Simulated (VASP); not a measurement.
Consider the following.

```yaml
crystal:
  lattice:
    - [0.00000, 1.98298, 1.98298]
    - [1.98298, 0.00000, 1.98298]
    - [1.98298, 1.98298, 0.00000]
  atoms:
    - { symbol: Pt, position: [0.00000, 0.00000, 0.00000] }
```

All values below come from PBE GGA, VASP's PBE PAW potentials (set 64) (plane waves; VASP). Run with 480 eV cut-off, 14×14×14 Γ-centred mesh, first-order Methfessel-Paxton smearing of 0.10 eV, potentials Pt.

Unless said otherwise, spin-orbit coupling is left out, though it shifts the bands of the heavy elements here.

Each row applies one change to this cell, which was relaxed at other settings and keeps the small stress of the first row; at a fixed cut-off the stress holds a Pulay part, so it need not integrate to ΔE exactly. Stress is in GPa, positive when the cell is compressed.

```csv
change,ΔE (meV/atom),σxx,σyy,σzz,"largest shear component, with its sign (GPa)",largest force (eV/Å)
none,0.0,0.08,0.08,0.08,0.00,0.000
isotropic strain of -2.0 %,49.2,18.05,18.05,18.05,0.00,0.000
isotropic strain of +4.0 %,___,___,___,___,___,___
isotropic strain of -4.0 %,___,___,___,___,___,___
biaxial strain of +0.5 % in the xz plane,1.1,-2.53,-2.00,-2.53,0.00,0.000
```

What belongs in the gaps?

- isotropic strain of -4.0 %, ΔE (meV/atom): 213.3
- isotropic strain of -4.0 %, σxx: 42.98
- isotropic strain of -4.0 %, σyy: 42.98
- isotropic strain of -4.0 %, σzz: 42.98
- isotropic strain of -4.0 %, largest shear component, with its sign (GPa): 0.00
- isotropic strain of -4.0 %, largest force (eV/Å): 0.000
- isotropic strain of +4.0 %, ΔE (meV/atom): 145.2
- isotropic strain of +4.0 %, σxx: -21.15
- isotropic strain of +4.0 %, σyy: -21.15
- isotropic strain of +4.0 %, σzz: -21.15
- isotropic strain of +4.0 %, largest shear component, with its sign (GPa): 0.00
- isotropic strain of +4.0 %, largest force (eV/Å): 0.000

Failed runs are left out, and for metals the shear rows, which the mesh's noise covers.

The compound is Pt in the fcc structure.
